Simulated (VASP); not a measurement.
OSZICAR of a VASP run on Li$_{2}$S (antifluorite):

**OSZICAR**
```
       N       E                     dE             d eps       ncg     rms          rms(c)
DAV:   1     0.396557874076E+02    0.39656E+02   -0.56676E+03   400   0.117E+03
DAV:   2    -0.648696004990E+01   -0.46143E+02   -0.43972E+02   486   0.201E+02
DAV:   3    -0.124007235340E+02   -0.59138E+01   -0.58950E+01   690   0.559E+01
DAV:   4    -0.126641592401E+02   -0.26344E+00   -0.26324E+00   592   0.129E+01
DAV:   5    -0.126682867775E+02   -0.41275E-02   -0.41273E-02   624   0.156E+00    0.354E+00
DAV:   6    -0.123882581930E+02    0.28003E+00   -0.60405E-01   424   0.347E+00    0.258E+00
DAV:   7    -0.123657018474E+02    0.22556E-01   -0.16955E-01   570   0.203E+00    0.148E+00
DAV:   8    -0.123701648412E+02   -0.44630E-02   -0.26032E-02   534   0.120E+00    0.478E-01
DAV:   9    -0.123696322958E+02    0.53255E-03   -0.20889E-03   534   0.265E-01    0.215E-01
DAV:  10    -0.123699386053E+02   -0.30631E-03   -0.68375E-04   444   0.177E-01    0.105E-01
DAV:  11    -0.123699363244E+02    0.22809E-05   -0.40736E-05   566   0.550E-02    0.310E-02
DAV:  12    -0.123699381005E+02   -0.17762E-05   -0.61146E-06   456   0.204E-02    0.133E-02
DAV:  13    -0.123699378842E+02    0.21637E-06   -0.57893E-07   344   0.804E-03
   1 F= -.12369938E+02 E0= -.12369938E+02  d E =-.123699E+02
       N       E                     dE             d eps       ncg     rms          rms(c)
DAV:   1    -0.123882466282E+02   -0.18309E-01   -0.25165E-01   412   0.373E+00    0.865E-01
DAV:   2    -0.123773217653E+02    0.10925E-01   -0.42865E-02   500   0.152E+00    0.379E-01
DAV:   3    -0.123756591780E+02    0.16626E-02   -0.58905E-03   450   0.483E-01    0.214E-01
DAV:   4    -0.123755116393E+02    0.14754E-03   -0.34572E-04   692   0.137E-01    0.884E-02
DAV:   5    -0.123754977800E+02    0.13859E-04   -0.85368E-05   728   0.661E-02    0.374E-02
DAV:   6    -0.123754954860E+02    0.22939E-05   -0.53469E-06   444   0.237E-02    0.118E-02
DAV:   7    -0.123754954171E+02    0.68950E-07   -0.13992E-06   254   0.921E-03
   2 F= -.12375495E+02 E0= -.12375495E+02  d E =-.555753E-02
       N       E                     dE             d eps       ncg     rms          rms(c)
DAV:   1    -0.123833755139E+02   -0.78800E-02   -0.13086E-01   412   0.270E+00    0.625E-01
DAV:   2    -0.123777537459E+02    0.56218E-02   -0.22297E-02   506   0.110E+00    0.276E-01
DAV:   3    -0.123768691875E+02    0.88456E-03   -0.30179E-03   448   0.340E-01    0.154E-01
DAV:   4    -0.123767943751E+02    0.74812E-04   -0.17917E-04   690   0.968E-02    0.648E-02
DAV:   5    -0.123767875325E+02    0.68426E-05   -0.42781E-05   730   0.475E-02    0.266E-02
DAV:   6    -0.123767863121E+02    0.12204E-05   -0.27736E-06   398   0.172E-02    0.847E-03
DAV:   7    -0.123767862620E+02    0.50120E-07   -0.67879E-07   220   0.671E-03
   3 F= -.12376786E+02 E0= -.12376786E+02  d E =-.684838E-02
```

Problem. Which electronic solver shows in the log?

Solution. It is blocked Davidson (ALGO = Normal, or the opening steps of other solvers). The INCAR had ALGO = Normal.

Problem. Can the final energy be trusted as converged?

Solution. The run converged. It stopped with EDIFF = 1E-6, NELM = 100, NSW = 60 and EDIFFG = -0.01 after 3 ionic steps (PBEsol GGA, plane waves, VASP's PBE PAW potentials (set 64)). Energy and stress use the plane-wave basis of the starting cell.

The compound is Li2S in the antifluorite structure. This run relaxes it. Symmetry was kept, so distortions that lower it aren't found.
